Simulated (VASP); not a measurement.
Method: PBEsol GGA, VASP's PBE PAW potentials (set 64) (plane waves; VASP).

The input files of a VASP run:

**KPOINTS**
```
Automatic mesh
0
Gamma
7 7 7
0 0 0
```

POSCAR:
```
V3Si
1.0
  4.4771065686   0.0000000000   0.0000000000
  0.0000000000   4.4771065686   0.0000000000
  0.0000000000   0.0000000000   4.4771065686
V Si
6 2
Direct
  0.2500000000   0.0000000000   0.5000000000
  0.5000000000   0.2500000000   0.0000000000
  0.5000000000   0.7500000000   0.0000000000
  0.7500000000   0.0000000000   0.5000000000
  0.0000000000   0.5000000000   0.7500000000
  0.0000000000   0.5000000000   0.2500000000
  0.5000000000   0.5000000000   0.5000000000
  0.0000000000   0.0000000000   0.0000000000
```

INCAR:
```
# general
SYSTEM  = V3Si
PREC    = Accurate
ENCUT   = 500   # plane-wave cut-off (eV)
LREAL   = .False.   # projection in real space or not
LASPH   = .True.

# electronic loop
EDIFF   = 1E-6   # SCF stop (eV)
NELM    = 100   # most electronic steps
ALGO    = Normal   # blocked Davidson
LMAXMIX = 4   # l cut-off of mixed one-centre charges

# smearing
ISMEAR  = 1   # Methfessel-Paxton
SIGMA   = 0.1

# functional
GGA     = PS   # PBEsol

# ions
IBRION  = 2   # conjugate gradients
NSW     = 40   # most ionic steps
ISIF    = 3   # ions, shape and volume
EDIFFG  = -0.02
PSTRESS = 450   # kbar

# output
LWAVE   = .False.
LCHARG  = .False.
```

POTCAR, in this order: V_sv Si (PBE.64 set). Program: vasp_std.

Output of the run:

OSZICAR:
```
       N       E                     dE             d eps       ncg     rms          rms(c)
DAV:   1     0.134895973228E+04    0.13490E+04   -0.48614E+04  2056   0.189E+03
DAV:   2     0.613929776559E+01   -0.13428E+04   -0.13221E+04  2040   0.652E+02
DAV:   3    -0.794819480244E+02   -0.85621E+02   -0.83513E+02  2582   0.177E+02
DAV:   4    -0.818518286113E+02   -0.23699E+01   -0.23442E+01  2520   0.287E+01
DAV:   5    -0.818936607904E+02   -0.41832E-01   -0.41716E-01  2450   0.378E+00    0.662E+01
DAV:   6    -0.727993870374E+02    0.90943E+01   -0.64097E+01  2284   0.502E+01    0.112E+01
DAV:   7    -0.725505193748E+02    0.24887E+00   -0.20669E+00  2400   0.949E+00    0.880E+00
DAV:   8    -0.724667568191E+02    0.83763E-01   -0.28238E-01  2383   0.198E+00    0.673E-01
DAV:   9    -0.724635477354E+02    0.32091E-02   -0.15039E-02  2576   0.565E-01    0.497E-01
DAV:  10    -0.724630034948E+02    0.54424E-03   -0.23573E-03  2551   0.344E-01    0.135E-01
DAV:  11    -0.724629997165E+02    0.37783E-05   -0.11889E-04  2528   0.601E-02    0.401E-02
DAV:  12    -0.724629914809E+02    0.82357E-05   -0.58194E-06  1844   0.118E-02    0.158E-02
DAV:  13    -0.724629922908E+02   -0.80996E-06   -0.81699E-07  1440   0.746E-03
   1 F= -.47257556E+02 E0= -.47255982E+02  d E =-.472576E+02
       N       E                     dE             d eps       ncg     rms          rms(c)
DAV:   1    -0.960259831968E+02   -0.23563E+02   -0.67835E+02  2064   0.224E+02    0.839E+01
DAV:   2    -0.688206808172E+02    0.27205E+02   -0.13394E+02  2123   0.909E+01    0.111E+01
DAV:   3    -0.680408888776E+02    0.77979E+00   -0.37079E+00  2364   0.127E+01    0.959E+00
DAV:   4    -0.677153770637E+02    0.32551E+00   -0.25556E+00  2245   0.630E+00    0.195E+00
DAV:   5    -0.676534755140E+02    0.61902E-01   -0.17556E-01  2253   0.242E+00    0.143E+00
DAV:   6    -0.676414447094E+02    0.12031E-01   -0.24976E-02  2377   0.677E-01    0.702E-01
DAV:   7    -0.676329153290E+02    0.85294E-02   -0.56902E-02  2340   0.103E+00    0.215E-01
DAV:   8    -0.676329879869E+02   -0.72658E-04   -0.11472E-03  2402   0.210E-01    0.195E-01
DAV:   9    -0.676329366605E+02    0.51326E-04   -0.22014E-04  2295   0.555E-02    0.605E-02
DAV:  10    -0.676329363336E+02    0.32692E-06   -0.24683E-05  2393   0.280E-02    0.470E-02
DAV:  11    -0.676329361038E+02    0.22975E-06   -0.97645E-06  1856   0.157E-02
   2 F= -.46074747E+02 E0= -.46074206E+02  d E =0.118281E+01
       N       E                     dE             d eps       ncg     rms          rms(c)
DAV:   1    -0.886529097576E+02   -0.21020E+02   -0.41987E+02  2106   0.191E+02    0.515E+01
DAV:   2    -0.725532572006E+02    0.16100E+02   -0.13046E+02  2128   0.744E+01    0.781E+00
DAV:   3    -0.718414527240E+02    0.71180E+00   -0.37882E+00  2194   0.105E+01    0.358E+00
DAV:   4    -0.716452802036E+02    0.19617E+00   -0.12559E+00  2220   0.370E+00    0.142E+00
DAV:   5    -0.716284456584E+02    0.16835E-01   -0.10493E-01  2514   0.193E+00    0.864E-01
DAV:   6    -0.716286213553E+02   -0.17570E-03   -0.10760E-02  2570   0.748E-01    0.105E-01
DAV:   7    -0.716285059196E+02    0.11544E-03   -0.80174E-04  2365   0.116E-01    0.755E-02
DAV:   8    -0.716285025304E+02    0.33892E-05   -0.30652E-05  2178   0.328E-02    0.185E-02
DAV:   9    -0.716285025395E+02   -0.91677E-08   -0.15065E-05  1873   0.182E-02    0.559E-03
DAV:  10    -0.716285026876E+02   -0.14810E-06   -0.88955E-07  1294   0.564E-03
   3 F= -.47440430E+02 E0= -.47438700E+02  d E =-.182874E+00
       N       E                     dE             d eps       ncg     rms          rms(c)
DAV:   1    -0.715917881826E+02    0.36714E-01   -0.86721E-02  2084   0.262E+00    0.812E-01
DAV:   2    -0.715883202261E+02    0.34680E-02   -0.23965E-02  2124   0.106E+00    0.136E-01
DAV:   3    -0.715882074910E+02    0.11274E-03   -0.45700E-04  2322   0.127E-01    0.699E-02
DAV:   4    -0.715881671516E+02    0.40339E-04   -0.30580E-04  2178   0.587E-02    0.173E-02
DAV:   5    -0.715881621236E+02    0.50279E-05   -0.25391E-05  1801   0.254E-02    0.171E-02
DAV:   6    -0.715881622540E+02   -0.13035E-06   -0.22538E-06  1550   0.112E-02
   4 F= -.47440775E+02 E0= -.47439035E+02  d E =-.183220E+00
```

**OUTCAR**
```
------------------------ aborting loop because EDIFF is reached ----------------------------------------
  FORCE on cell =-STRESS in cart. coord.  units (eV):
  Direction    XX          YY          ZZ          XY          YZ          ZX
  --------------------------------------------------------------------------------------
  Total       24.0824752     24.0824752     24.0824752     -0.0000000     -0.0000000      0.0000000
  in kB      448.7903338    448.7903338    448.7903338     -0.0000000     -0.0000000      0.0000000
  external PRESSURE =      -1.2096662 kB  Pullay stress =     450.0000000 kB
  volume of cell :       85.97
      direct lattice vectors                 reciprocal lattice vectors
     4.413563745  0.000000000 -0.000000000     0.226574274 -0.000000000 -0.000000000
     0.000000000  4.413563745 -0.000000000    -0.000000000  0.226574274  0.000000000
     0.000000000 -0.000000000  4.413563745     0.000000000  0.000000000  0.226574274
  FREE ENERGIE OF THE ION-ELECTRON SYSTEM (eV)
  ---------------------------------------------------
  free  energy   TOTEN  =       -71.5881622540 eV

  energy  without entropy=      -71.5829425906  energy(sigma->0) =      -71.58642237
  enthalpy is  TOTEN    =       -47.4407752868 eV   P V=       24.1473869671

 reached required accuracy - stopping structural energy minimisation
```
(Selected blocks of OUTCAR.)

### CONTCAR
```
V3Si
   1.00000000000000
     4.4135637451020564    0.0000000000000000   -0.0000000000000000
     0.0000000000000000    4.4135637451020564   -0.0000000000000000
     0.0000000000000000   -0.0000000000000000    4.4135637451020564
  V               Si
     6     2
Direct
     0.2500000000000000    0.0000000000000000    0.5000000000000000
     0.5000000000000000    0.2500000000000000    0.0000000000000000
     0.5000000000000000    0.7500000000000000    1.0000000000000000
     0.7500000000000000    1.0000000000000000    0.5000000000000000
     1.0000000000000000    0.5000000000000000    0.7500000000000000
     1.0000000000000000    0.5000000000000000    0.2500000000000000
     0.5000000000000000    0.5000000000000000    0.5000000000000000
     1.0000000000000000    1.0000000000000000    0.0000000000000000
```

Energy and stress use the plane-wave basis of the starting cell.

The compound is V3Si in the A15 structure. This run relaxes it under an external pressure of 45 GPa. Symmetry was kept, so distortions that lower it aren't found. The run is not spin-polarised, so no magnetic state was tried.
